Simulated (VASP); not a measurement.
OSZICAR of a VASP run on GaCu₃ (space group P6_3/mmc):

### OSZICAR
```
       N       E                     dE             d eps       ncg     rms          rms(c)
DAV:   1     0.736212207091E+03    0.73621E+03   -0.27603E+04  1698   0.220E+03
DAV:   2     0.744080462235E+02   -0.66180E+03   -0.64227E+03  1650   0.522E+02
DAV:   3    -0.391572639388E+02   -0.11357E+03   -0.10880E+03  1699   0.222E+02
DAV:   4    -0.433880121712E+02   -0.42307E+01   -0.41919E+01  1912   0.578E+01
DAV:   5    -0.435077949858E+02   -0.11978E+00   -0.11972E+00  2411   0.952E+00    0.216E+01
DAV:   6    -0.405974702616E+02    0.29103E+01   -0.87387E+01  1989   0.131E+02    0.131E+01
DAV:   7    -0.363570384751E+02    0.42404E+01   -0.19213E+01  1968   0.657E+01    0.113E+00
DAV:   8    -0.363687168639E+02   -0.11678E-01   -0.12486E+00  2380   0.105E+01    0.193E+00
DAV:   9    -0.363077297363E+02    0.60987E-01   -0.21755E-01  1869   0.668E+00    0.386E-01
DAV:  10    -0.363051624250E+02    0.25673E-02   -0.18055E-02  2460   0.996E-01    0.834E-02
DAV:  11    -0.363051164271E+02    0.45998E-04   -0.10458E-03  1996   0.269E-01    0.217E-02
DAV:  12    -0.363051124272E+02    0.40000E-05   -0.88291E-05  2148   0.946E-02    0.153E-02
DAV:  13    -0.363051106228E+02    0.18044E-05   -0.42088E-05  1674   0.868E-02    0.174E-03
DAV:  14    -0.363051106890E+02   -0.66160E-07   -0.24064E-06  1418   0.182E-02
   1 F= -.36305111E+02 E0= -.36300975E+02  d E =-.827088E-02
```

Problem. Which electronic solver shows in the log?

Solution. It is blocked Davidson (ALGO = Normal, or the opening steps of other solvers). The INCAR had ALGO = Normal.

Problem. Can the final energy be trusted as converged?

Solution. Only as far as the electronic loop goes: it finished and met its thresholds. One log can't show convergence with the cutoff (300 eV here) or the k-mesh (5×5×5), which matters in a metal. It stopped with EDIFF = 1E-6, NELM = 100 (LDA (Ceperley-Alder, Perdew-Zunger), plane waves, VASP's LDA PAW potentials (set 64)).

The structure comes from a computed database's GaCu3 entry (P6_3/mmc); how it stands against other phases isn't given here. The cell was not relaxed at this level.
